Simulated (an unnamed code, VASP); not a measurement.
# Pt (Pt(110)-(1x2) missing row) in two plane-wave programs, part 2 of 2

Wanted: the spread between two codes on one cell, functional and k mesh.

VASP 6.6.1 and the unnamed code.

So far: The structure; the unnamed code: band structure, PBE with D3(BJ).

## Step 3: VASP: band structure, PBE with D3(BJ)

Level of this step: PBE with D3(BJ); plane waves and PAW (Pt) (VASP).

The same cell, functional, mesh and smearing now go to VASP, with its own data sets and cutoff.

Lines of VASP's logs that name or quote its potential files are left out.

File INCAR:

```
SYSTEM = Pt
PREC = Normal
ENCUT = 300
EDIFF = 1E-06
NELM = 120
ISMEAR = -1
SIGMA = 0.1
LREAL = .FALSE.
ALGO = Fast
GGA = PE
IVDW = 12
NBANDS = 68
LORBIT = 11
LWAVE = .TRUE.
LCHARG = .TRUE.
IDIPOL = 3
LDIPOL = .TRUE.
DIPOL = 0.5 0.5 0.486
LVHAR = .TRUE.
LVACPOTAV = .TRUE.
LELF = .TRUE.
NEDOS = 1500
```

File POSCAR:

```
Pt
1.0
    7.8400000000      0.0000000000      0.0000000000
    0.0000000000      2.7718585823      0.0000000000
    0.0000000000      0.0000000000     22.5437171645
Pt
9
Direct
    0.0000000000      0.0000000000      0.3798171348
    0.5000000000      0.0000000000      0.3804115758
    0.2558267346      0.5000000000      0.4352910208
    0.7441732654      0.5000000000      0.4352910208
    0.0000000000      0.0000000000      0.4963186718
    0.5000000000      0.0000000000      0.5075351042
    0.2562360861      0.5000000000      0.5641218850
    0.7437639139      0.5000000000      0.5641218850
    0.0000000000      0.0000000000      0.6141368863
```

File KPOINTS:

```
Automatic mesh
0
Gamma
4 10 1
0 0 0
```

File KPOINTS_OPT:

```
Line mode
14
Line-mode
Reciprocal
  0.00000000   0.00000000   0.00000000 GAMMA
 -0.50000000   0.00000000   0.00000000 X

 -0.50000000   0.00000000   0.00000000 X
 -0.50000000  -0.50000000   0.00000000 S

 -0.50000000  -0.50000000   0.00000000 S
  0.00000000  -0.50000000   0.00000000 Y

  0.00000000  -0.50000000   0.00000000 Y
  0.00000000   0.00000000   0.00000000 GAMMA

  0.00000000   0.00000000   0.00000000 GAMMA
 -0.50000000  -0.50000000   0.00000000 S
```

PAW data sets: Pt (PBE family, release 64).

On the command line:

```console
> mpirun -np 4 vasp_std
```

Numbers of over 12 decimals in the logs are rounded to 6 here.

Output:

```text
[banner, memory and clock lines left out]
running    4 mpi-ranks, on    1 nodes
 distrk:  each k-point on    4 cores,    1 groups
 distr:  one band on    1 cores,    4 groups

 POSCAR found type information on POSCAR Pt
 POSCAR found :  1 types and       9 ions
 LDA part: xc-table for (Slater+PW92), standard interpolation
 POSCAR, INCAR and KPOINTS ok, starting setup
 FFT: planning ... GRIDC
 FFT: planning ... GRID_SOFT
 FFT: planning ... GRID
 WAVECAR not read
 entering main loop
       N       E                     dE             d eps       ncg     rms          rms(c)
DAV:   1     0.457638581884E+03    0.45764E+03   -0.27642E+04  2480   0.704E+02
DAV:   2    -0.235447968326E+02   -0.48118E+03   -0.43005E+03  3124   0.188E+02
DAV:   3    -0.531583276936E+02   -0.29614E+02   -0.27939E+02  2732   0.464E+01
DAV:   4    -0.536988454213E+02   -0.54052E+00   -0.53821E+00  2988   0.662E+00
DAV:   5    -0.537119282808E+02   -0.13083E-01   -0.13080E-01  2828   0.100E+00    0.306E+01
RMM:   6    -0.510427923761E+02    0.26691E+01   -0.67938E+00  2570   0.957E+00    0.192E+01
RMM:   7    -0.588389151544E+02   -0.77961E+01   -0.97329E+00  2978   0.910E+00    0.240E+01
RMM:   8    -0.543832246797E+02    0.44557E+01   -0.54408E+00  2960   0.694E+00    0.155E+01
RMM:   9    -0.514876969640E+02    0.28955E+01   -0.20660E+00  2846   0.409E+00    0.108E+01
RMM:  10    -0.513804160847E+02    0.10728E+00   -0.13900E+00  2815   0.360E+00    0.852E+00
RMM:  11    -0.505598349267E+02    0.82058E+00   -0.27566E-01  2519   0.171E+00    0.387E+00
RMM:  12    -0.504257813232E+02    0.13405E+00   -0.10248E-01  2633   0.961E-01    0.257E+00
RMM:  13    -0.503627483542E+02    0.63033E-01   -0.33848E-02  2784   0.505E-01    0.121E+00
RMM:  14    -0.503652443652E+02   -0.24960E-02   -0.11642E-02  2760   0.313E-01    0.116E+00
[...]
RMM:  22    -0.503543295857E+02   -0.11626E-03   -0.14237E-05  2941   0.101E-02    0.137E-02
RMM:  23    -0.503544156376E+02   -0.86052E-04   -0.96409E-06  2703   0.766E-03    0.718E-03
RMM:  24    -0.503544513479E+02   -0.35710E-04   -0.25910E-06  2350   0.409E-03    0.356E-03
RMM:  25    -0.503544798396E+02   -0.28492E-04   -0.19638E-06  2309   0.353E-03    0.371E-03
RMM:  26    -0.503544881830E+02   -0.83433E-05   -0.57453E-07  2087   0.187E-03    0.671E-04
RMM:  27    -0.503544917817E+02   -0.35987E-05   -0.17573E-07  1534   0.968E-04    0.580E-04
RMM:  28    -0.503544933535E+02   -0.15718E-05   -0.11892E-07  1702   0.100E-03    0.588E-04
RMM:  29    -0.503544941389E+02   -0.78542E-06   -0.38988E-08  1326   0.742E-04
|                                                                             |
|           W    W    AA    RRRRR   N    N  II  N    N   GGGG   !!!           |
|           W    W   A  A   R    R  NN   N  II  NN   N  G    G  !!!           |
|           W    W  A    A  R    R  N N  N  II  N N  N  G       !!!           |
|           W WW W  AAAAAA  RRRRR   N  N N  II  N  N N  G  GGG   !            |
|           WW  WW  A    A  R   R   N   NN  II  N   NN  G    G                |
|           W    W  A    A  R    R  N    N  II  N    N   GGGG   !!!           |
|                                                                             |
|     Did not find any points to average over, which means that no vacuum     |
|     field-free region was found. Please increase the size of  your cell     |
|     in the dimension of the dipole correction to obtain accurate            |
|     workfunction values.                                                    |
|                                                                             |

   1 F= -.54706552E+02 E0= -.54461382E+02  d E =-.490340E+00
 Start KPOINTS_OPT (optional k-point list driver)
k-point batch [1-18\70]
       N       E                     dE             ncg
DAV:   1     0.226693160111E+04   -0.29398E+04     2584
DAV:   2    -0.595204734449E+04   -0.82190E+04     2984
DAV:   3    -0.649714992774E+04   -0.54510E+03     2700
DAV:   4    -0.650767338802E+04   -0.10523E+02     2884
DAV:   5    -0.650792709301E+04   -0.25370E+00     2876
DAV:   6    -0.650793742681E+04   -0.10334E-01     3008
DAV:   7    -0.650793788060E+04   -0.45379E-03     2824
DAV:   8    -0.650793790327E+04   -0.22673E-04     2720
DAV:   9    -0.650793790424E+04   -0.96364E-06     1576
[...]
k-point batch [55-70\70]
       N       E                     dE             ncg
DAV:   1     0.298280055714E+04   -0.17813E+05     2248
DAV:   2    -0.463600718855E+04   -0.76188E+04     2732
DAV:   3    -0.510699108654E+04   -0.47098E+03     2444
DAV:   4    -0.511550281774E+04   -0.85117E+01     2628
DAV:   5    -0.511571685410E+04   -0.21404E+00     2556
DAV:   6    -0.511572542456E+04   -0.85705E-02     2696
DAV:   7    -0.511572579476E+04   -0.37020E-03     2512
DAV:   8    -0.511572581183E+04   -0.17069E-04     2420
DAV:   9    -0.511572581255E+04   -0.71748E-06     1444
 writing wavefunctions
```

Parts of OUTCAR (step 3):

```text
ion  position               nearest neighbor table
   1  0.000  0.000  0.380-   5 2.63   4 2.74   3 2.74   3 2.74   4 2.74
   2  0.500  0.000  0.380-   3 2.67   4 2.67   3 2.67   4 2.67   6 2.87
   3  0.256  0.500  0.435-   2 2.67   2 2.67   1 2.74   1 2.74   5 2.80   5 2.80   6 2.87   6 2.87
                             7 2.90
   4  0.744  0.500  0.435-   2 2.67   2 2.67   1 2.74   1 2.74   5 2.80   5 2.80   6 2.87   6 2.87
                             8 2.90
   5  0.000  0.000  0.496-   1 2.63   9 2.66   4 2.80   3 2.80   3 2.80   4 2.80   8 2.88   7 2.88
                             7 2.88   8 2.88
   6  0.500  0.000  0.508-   7 2.68   8 2.68   7 2.68   8 2.68   2 2.87   3 2.87   4 2.87   3 2.87
                             4 2.87
   7  0.256  0.500  0.564-   6 2.68   6 2.68   9 2.69   9 2.69   5 2.88   5 2.88   3 2.90
   8  0.744  0.500  0.564-   6 2.68   6 2.68   9 2.69   9 2.69   5 2.88   5 2.88   4 2.90
   9  0.000  0.000  0.614-   5 2.66   7 2.69   8 2.69   7 2.69   8 2.69

  LATTYP: Found a simple orthorhombic cell.
 ALAT       =     2.7718585823
 B/A-ratio  =     2.8284271247
 C/A-ratio  =     8.1330690204

 Subroutine GETGRP returns: Found  4 space group operations
 (whereof  4 operations were pure point group operations)

The static configuration has the point symmetry C_2v.

 Found     18 irreducible k-points:

   k-points           NKPTS =     18   k-points in BZ     NKDIM =     18   number of bands    NBANDS=     68

   dimension x,y,z NGX =    36 NGY =   12 NGZ =   96
   dimension x,y,z NGXF=    72 NGYF=   24 NGZF=  192

   ENCUT  =  300.0 eV  22.05 Ry    4.70 a.u.  11.07  3.91 31.84*2*pi/ulx,y,z

   NELECT =      90.0000    total number of electrons

 k-points in reciprocal lattice and weights: Automatic mesh
   0.00000000  0.00000000  0.00000000       0.025
   0.25000000  0.00000000  0.00000000       0.050
   0.50000000  0.00000000  0.00000000       0.025
   0.00000000  0.10000000  0.00000000       0.050
   0.25000000  0.10000000  0.00000000       0.100
   0.50000000  0.10000000  0.00000000       0.050
   0.00000000  0.20000000  0.00000000       0.050
   0.25000000  0.20000000  0.00000000       0.100
   0.50000000  0.20000000  0.00000000       0.050
[...]
0.25000000  0.50000000  0.00000000       0.050
   0.50000000  0.50000000  0.00000000       0.025

 dipolmoment           0.000000      0.000000      0.012662 electrons x Angstroem

 average (electrostatic) potential at core
       1 -74.2346       2 -74.2101       3 -74.8190       4 -74.8190       5 -74.8924
       6 -74.8772       7 -74.3702       8 -74.3702       9 -74.4074

 E-fermi :  -0.7580

 k-point     1 :       0.0000    0.0000    0.0000
  band No.  band energies     occupation
    ...
     44      -1.0384      1.88571
     45      -0.8582      1.46284
     46      -0.8413      1.39385
     47      -0.7855      1.13665
     48      -0.7079      0.75428
     49      -0.6021      0.34741
     50      -0.4887      0.12672
     51      -0.4040      0.05638
     52      -0.1125      0.00314
     53       0.5670      0.00000
    ...

 k-point     2 :       0.2500    0.0000    0.0000
  band No.  band energies     occupation
    ...
     43      -1.2328      1.98281
     44      -1.0572      1.90438
     45      -1.0085      1.84897
     46      -0.9355      1.71015
     47      -0.7490      0.95483
     48      -0.5427      0.20810
     49      -0.5227      0.17361
     50      -0.4508      0.08852
     51      -0.2341      0.01055
     52      -0.0713      0.00208
    ...

 k-point     3 :       0.5000    0.0000    0.0000
  band No.  band energies     occupation
    ...
     42      -1.3407      1.99412
     43      -1.3304      1.99349
     44      -1.0474      1.89504
     45      -0.9981      1.83373
     46      -0.6710      0.59029
     47      -0.6121      0.37698
     48      -0.5910      0.31677
     49      -0.5321      0.18906
     50      -0.4928      0.13165
     51      -0.3154      0.02363
    ...

 Edisp (eV)   -4.35206

  Total      -5.73656   -11.85718    -0.62212     0.00000     0.00000     0.00000
  in kB     -18.76072   -38.77746    -2.03456     0.00000     0.00000     0.00000
  external pressure =      -19.86 kB  Pullay stress =        0.00 kB

  energy-cutoff  :      300.00
  volume of cell :      489.91
      direct lattice vectors                 reciprocal lattice vectors
     7.840000000  0.000000000  0.000000000     0.127551020  0.000000000  0.000000000
     0.000000000  2.771858582  0.000000000     0.000000000  0.360768766  0.000000000
     0.000000000  0.000000000 22.543717164     0.000000000  0.000000000  0.044358257

 POSITION                                       TOTAL-FORCE (eV/Angst)
 -----------------------------------------------------------------------------------
      0.00000      0.00000      8.56249         0.000000      0.000000     -0.002059
      3.92000      0.00000      8.57589         0.000000      0.000000     -0.001230
      2.00568      1.38593      9.81308        -0.003191      0.000000      0.001970
      5.83432      1.38593      9.81308         0.003191      0.000000      0.001970
      0.00000      0.00000     11.18887         0.000000      0.000000      0.014919
      3.92000      0.00000     11.44173         0.000000      0.000000     -0.023981
      2.00889      1.38593     12.71740         0.016045      0.000000      0.000665
      5.83111      1.38593     12.71740        -0.016045      0.000000      0.000665
      0.00000      0.00000     13.84493         0.000000      0.000000      0.007079
 -----------------------------------------------------------------------------------
    total drift:                                0.000000      0.000000      0.001486

  FREE ENERGIE OF THE ION-ELECTRON SYSTEM (eV)
  ---------------------------------------------------
  free  energy   TOTEN  =       -54.7065519420 eV

  energy  without entropy=      -54.2162116147  energy(sigma->0) =      -54.46138178

 vacuum level on the upper side and lower side of the slab         4.575         4.470

 total charge
# of ion       s       p       d       tot
------------------------------------------
    1        0.629   0.387   8.077   9.092
    2        0.645   0.410   8.054   9.109
    3        0.638   0.565   7.993   9.196
    4        0.638   0.565   7.993   9.196
    5        0.621   0.577   8.016   9.213
    6        0.657   0.573   7.981   9.211
    7        0.641   0.475   8.026   9.142
    8        0.641   0.475   8.026   9.142
    9        0.667   0.425   8.039   9.131
--------------------------------------------------
tot          5.777   4.452  72.204  82.433

[... 3 further parts left out ...]
```

Dispersion corrections of this kind ignore metallic screening and tend to overbind metals.

## Step 4: Differences

Known differences besides the PAW data sets themselves: the data sets hold 162 valence electrons in the unnamed code (default PAW (the set named soft_2) files) and 90 in VASP; the cutoff is 420 eV in the unnamed code and 300 eV in VASP (PREC = Normal); VASP leaves aspherical gradient terms in its spheres out (LASPH is not set), the unnamed code keeps them. Total energies have different zeros and are not compared.

Compared:

| quantity | unnamed code | VASP | difference |
| --- | --- | --- | --- |
| work function, lower of the two faces (eV) | 5.22 | 5.23 | 0.00 |
| work function, higher of the two faces (eV) | 5.33 | 5.33 | -0.01 |

At this near-relaxed geometry the largest component of a force difference is 35 meV/Å. Levels from 3 eV below to 2 eV above the Fermi level differ by 9 meV r.m.s. and 22 meV at most; each VASP level is matched to the nearest of the unnamed code, which flatters the figure a little.

## Step 5: Further runs

The difference is large enough to ask for its cause, so further runs change the set-up of one program at a time, as the table lists.

| run | r.m.s. force difference (meV/Å) |
| --- | --- |
| as above | 12 |
| unnamed code's larger PAW set (cutoff 900 eV) | 14 |

The further unnamed-code run took 2.6 min on 4 threads of Arm Neoverse V1, shared host.

## Step 6: Outcome

* r.m.s. force difference (band structure, PBE with D3(BJ)): 12 meV/Å

The r.m.s. force difference is 12 meV/Å (band structure, PBE with D3(BJ)), at about the 12 meV/Å picked in this series as the mark of a large difference. For band structure, PBE with D3(BJ): no further run halves the r.m.s. force difference; only the unnamed code's side was varied. 1 further run on this material is not shown. How closely two codes agree says nothing of how well the functional describes the real material.

[Lines on the potential files, build, host, timing and source positions are cut from VASP's logs without a mark.]

[Logs are printed without paths, hosts, clocks, repeated set-up lines and the standing remarks that a program may print on its own settings, such as how far it seeks lower states.]

[Hosts, paths, dates, database ids (printed as entryN), source tags and the programs' standing remarks are cut or masked in the printed files.]
